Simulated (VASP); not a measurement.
# ScBiSe3 (perovskite type (invented)) (Pm-3m) in VASP: a series of runs, part 2 of 2

VASP 6.6.1.

### 3 Relaxation of cell and atoms, LDA

Contents of INCAR:

```
PREC = Accurate ; ENCUT = 600
EDIFF = 1E-6 ; ISMEAR = 0
SIGMA = 0.1 ; LREAL = F
LASPH = T ; NELM = 100
ALGO = Normal ; ISIF = 3
LWAVE = F ; LCHARG = F
GGA = CA ; IBRION = 2
NSW = 100 ; EDIFFG = -0.005
```

Contents of KPOINTS:

```
regular mesh
0
Gamma
  8 8 8
```

Contents of POSCAR:

```
ScBiSe3
1.0
    5.0099994843      0.0000000000      0.0000000000
    0.0000000000      5.0099994843      0.0000000000
    0.0000000000      0.0000000000      5.0099994843
Bi Sc Se
1 1 3
Direct
    0.0000000000      0.0000000000      0.0000000000
    0.5000000000      0.5000000000      0.5000000000
    0.5000000000      0.5000000000      0.0000000000
    0.5000000000      0.0000000000      0.5000000000
    0.0000000000      0.5000000000      0.5000000000
```

Potentials or basis: VASP PAW LDA potentials, release 64 (Bi_d, Sc_sv, Se).

The run is started by

```sh
cat potpaw_LDA.64/Bi_d/POTCAR potpaw_LDA.64/Sc_sv/POTCAR potpaw_LDA.64/Se/POTCAR > POTCAR
mpirun -np 1 vasp_std > vasp.out
```

OUTCAR:

```text
PREC = Accurate
   ENCUT = 600
   EDIFF = 1E-6
   ISMEAR = 0
   LREAL = F
   LASPH = T
   NELM = 100
   ISIF = 3
   GGA = CA
   IBRION = 2
   NSW = 100
   EDIFFG = -0.005

 ion  position               nearest neighbor table
   1  0.000  0.000  0.000-
   2  0.500  0.500  0.500-   3 2.50   4 2.50   5 2.50   3 2.50   4 2.50   5 2.50
   3  0.500  0.500  0.000-   2 2.50   2 2.50
   4  0.500  0.000  0.500-   2 2.50   2 2.50
   5  0.000  0.500  0.500-   2 2.50   2 2.50

  LATTYP: Found a simple cubic cell.
 ALAT       =     5.0099994843

  Lattice vectors:

 A1 = (   5.0099994843,   0.0000000000,   0.0000000000)
 A2 = (   0.0000000000,   5.0099994843,   0.0000000000)
[... 260 lines left out ...]

 number of electron      44.0000009 magnetization

 Free energy of the ion-electron system (eV)
  ---------------------------------------------------
  ext. energy  EPLUGINS =         0.00000000
  ---------------------------------------------------
  free energy    TOTEN  =       -26.27618905 eV

  energy without entropy =      -26.25208717  energy(sigma->0) =      -26.26413811

 E-fermi :   4.3723     XC(G=0): -10.0491

 val. band max:        4.3709707178   @ k =   0.3750   0.3750   0.2500
 cond. band min:       4.3883618158   @ k =   0.3750   0.2500   0.2500
 fundamental gap:      0.0173910980
 Fermi energy:         4.3722767030

 k-point     1 :       0.0000    0.0000    0.0000
  band No.  band energies     occupation
      1     -43.9163      2.00000
      2     -22.9998      2.00000
      3     -22.9998      2.00000
      4     -22.9998      2.00000
      5     -19.1871      2.00000
      6     -19.1871      2.00000
[... 685 lines left out ...]
     25       5.9121      0.00000
     26       7.5384      0.00000

 [... further k-points ...]
[... 5 lines left out ...]
  --------------------------------------------------------------------------------------
  -------------------------------------------------------------------------------------
  Total       -0.0023706     -0.0023706     -0.0023706     -0.0000000      0.0000000      0.0000000
  in kB       -0.0300395     -0.0300395     -0.0300395     -0.0000000      0.0000000      0.0000000
  external PRESSURE =      -0.0300395 kB  Pullay stress =       0.0000000 kB
[... 20 lines left out ...]
  FREE ENERGIE OF THE ION-ELECTRON SYSTEM (eV)
  ---------------------------------------------------
  free  energy   TOTEN  =       -26.2761890491 eV

  energy  without entropy=      -26.2520871658  energy(sigma->0) =      -26.26413811

 reached required accuracy - stopping structural energy minimisation
```

OSZICAR:

```text
N       E                     dE             d eps       ncg     rms          rms(c)
DAV:   1     0.562519195518E+03    0.56252E+03   -0.22086E+04  1828   0.188E+03
DAV:   2     0.530933858745E+02   -0.50943E+03   -0.50510E+03  1900   0.541E+02
DAV:   3    -0.235995696658E+02   -0.76693E+02   -0.74640E+02  2788   0.195E+02
DAV:   4    -0.293343423117E+02   -0.57348E+01   -0.55706E+01  2712   0.506E+01
[... 22 lines left out ...]
DAV:   2    -0.262765995658E+02    0.20435E-02   -0.52034E-03  2612   0.974E-01    0.106E-01
DAV:   3    -0.262762168628E+02    0.38270E-03   -0.11300E-03  2134   0.333E-01    0.319E-02
DAV:   4    -0.262761928613E+02    0.24002E-04   -0.17317E-04  2892   0.939E-02    0.209E-02
DAV:   5    -0.262761895973E+02    0.32640E-05   -0.10980E-05  2044   0.211E-02    0.134E-02
DAV:   6    -0.262761890491E+02    0.54815E-06   -0.34901E-06  1822   0.171E-02
   3 F= -.26276189E+02 E0= -.26264138E+02  d E =-.774610E-03
```

CONTCAR:

```text
ScBiSe3
   1.00000000000000
     5.0190789573552630   -0.0000000000000000   -0.0000000000000000
     0.0000000000000000    5.0190789573552630   -0.0000000000000000
    -0.0000000000000000   -0.0000000000000000    5.0190789573552630
  Bi              Sc              Se
     1     1     3
Direct
     0.0000000000000000    0.0000000000000000    0.0000000000000000
     0.5000000000000000    0.5000000000000000    0.5000000000000000
     0.5000000000000000    0.5000000000000000    0.0000000000000000
     0.5000000000000000    0.0000000000000000    0.5000000000000000
     0.0000000000000000    0.5000000000000000    0.5000000000000000

  0.00000000E+00  0.00000000E+00  0.00000000E+00
  0.00000000E+00  0.00000000E+00  0.00000000E+00
  0.00000000E+00  0.00000000E+00  0.00000000E+00
  0.00000000E+00  0.00000000E+00  0.00000000E+00
  0.00000000E+00  0.00000000E+00  0.00000000E+00
```

Wall time 2.6 min (1 thread of AMD EPYC 9R45 (Zen 5), shared host); peak memory 0.27 GiB.

Results:

| Item | Value |
| --- | --- |
| Free energy | -26.2762 eV |
| Relaxed volume | 25.29 Å³/atom |
| Relaxed cell | a = 5.019 Å, b = 5.019 Å, c = 5.019 Å, α = 90.00°, β = 90.00°, γ = 90.00° |
| Space group after relaxing (to 0.1 Å) | Pm-3m (No. 221) |
| Energy gained by relaxing | 0.2 meV/atom |
| Ionic steps | 3 |
| Pressure after relaxing | 0.0 GPa |
| Band gap on the k mesh | zero (bands 22 and 23 overlap by 0.83 eV) |

Step by step:
| step | energy change (eV) | largest force (eV/Å) | pressure (GPa) | volume (Å³) |
| --- | --- | --- | --- | --- |
| 1 | 0.0000 | 0.0000 | 0.36 | 125.75 |
| 2 | -0.0006 | 0.0000 | -0.18 | 126.79 |
| 3 | -0.0008 | 0.0000 | 0.00 | 126.44 |

Final structure:
```
CELL_PARAMETERS angstrom
5.01908 0.00000 0.00000
0.00000 5.01908 0.00000
0.00000 0.00000 5.01908
ATOMIC_POSITIONS crystal
Bi 0.00000 0.00000 0.00000
Sc 0.50000 0.50000 0.50000
Se 0.50000 0.50000 0.00000
Se 0.50000 0.00000 0.50000
Se 0.00000 0.50000 0.50000
```

Caveat: spin-orbit coupling is left out, which moves the levels of the heavy elements.
